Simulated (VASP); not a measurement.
A convergence study with VASP on CoH (space group I4mm): a few settings are varied, all else stays as given below, so the limit is that of these other settings. The cell's lengths are 1 % over those of the tabulated start and one atom is moved, so it is off equilibrium.

```
CoH
1.0
    0.00000     1.86139     1.86139
    1.86139     0.00000     1.86139
    1.86139     1.86139     0.00000
Co H
1 1
Cartesian
  0.00000   0.00000   0.00000
  1.92199   1.86139   1.86139
```

Method: PBEsol GGA, VASP's PBE PAW potentials (set 64) (plane waves; VASP). The last row used: 900 eV cut-off, 14×14×14 Γ-centred mesh, first-order Methfessel-Paxton smearing of 0.10 eV, potentials Co H_h.

Energies of different potentials or hybrids have different zeros.

```tsv
setting	E (eV/atom)	pressure (GPa)	largest force (eV/Å)	moment (μB)	plane waves
ENCUT = 300, POTCAR Co H	-5.5635	-13.59	0.103	1.222	169
ENCUT = 400, POTCAR Co H	-5.5612	-12.91	0.099	1.223	259
ENCUT = 520, POTCAR Co H	-5.5619	-12.01	0.100	1.223	359
ENCUT = 700, POTCAR Co H	-5.5622	-11.91	0.100	1.222	553
ENCUT = 900, POTCAR Co H	-5.5622	-11.90	0.100	1.222	808
ENCUT = 300, POTCAR Co_pv H	-5.5559	-14.01	0.105	1.222	169
ENCUT = 400, POTCAR Co_pv H	-5.5541	-13.50	0.098	1.223	259
ENCUT = 520, POTCAR Co_pv H	-5.5564	-11.67	0.099	1.222	359
ENCUT = 700, POTCAR Co_pv H	(withheld)	(withheld)	0.099	1.222	553
ENCUT = 900, POTCAR Co_pv H	-5.5570	-11.50	0.099	1.222	808
ENCUT = 300, POTCAR Co_sv H	-4.4300	-466.84	0.066	1.237	169
ENCUT = 400, POTCAR Co_sv H	-5.5882	-21.10	0.098	1.229	259
ENCUT = 700, POTCAR Co_sv H	-5.5973	-12.63	0.098	1.230	553
ENCUT = 900, POTCAR Co_sv H	-5.5975	-12.29	0.098	1.230	808
ENCUT = 300, POTCAR Co H_s	-5.5837	-12.65	0.102	1.224	169
ENCUT = 400, POTCAR Co H_s	(withheld)	(withheld)	0.100	1.223	259
ENCUT = 520, POTCAR Co H_s	-5.5799	-11.91	0.100	1.222	359
ENCUT = 700, POTCAR Co H_s	-5.5799	-11.93	0.100	1.222	553
ENCUT = 900, POTCAR Co H_s	-5.5799	-11.91	0.100	1.222	808
ENCUT = 300, POTCAR Co H_h	-5.5327	-14.65	0.108	1.217	169
ENCUT = 400, POTCAR Co H_h	-5.5300	-13.96	0.101	1.220	259
ENCUT = 520, POTCAR Co H_h	-5.5331	-12.73	0.101	1.221	359
ENCUT = 700, POTCAR Co H_h	-5.5349	-12.24	0.101	1.222	553
ENCUT = 900, POTCAR Co H_h	-5.5355	-12.00	0.100	1.222	808
```

**Question.** What belongs in the gaps?

**Answer.** 
- ENCUT = 400, POTCAR Co H_s, E (eV/atom): -5.5803
- ENCUT = 400, POTCAR Co H_s, pressure (GPa): -12.48
- ENCUT = 700, POTCAR Co_pv H, E (eV/atom): -5.5568
- ENCUT = 700, POTCAR Co_pv H, pressure (GPa): -11.63

The structure comes from a computed database's CoH entry; how it stands against other phases isn't given here. The cell was not relaxed at this level.
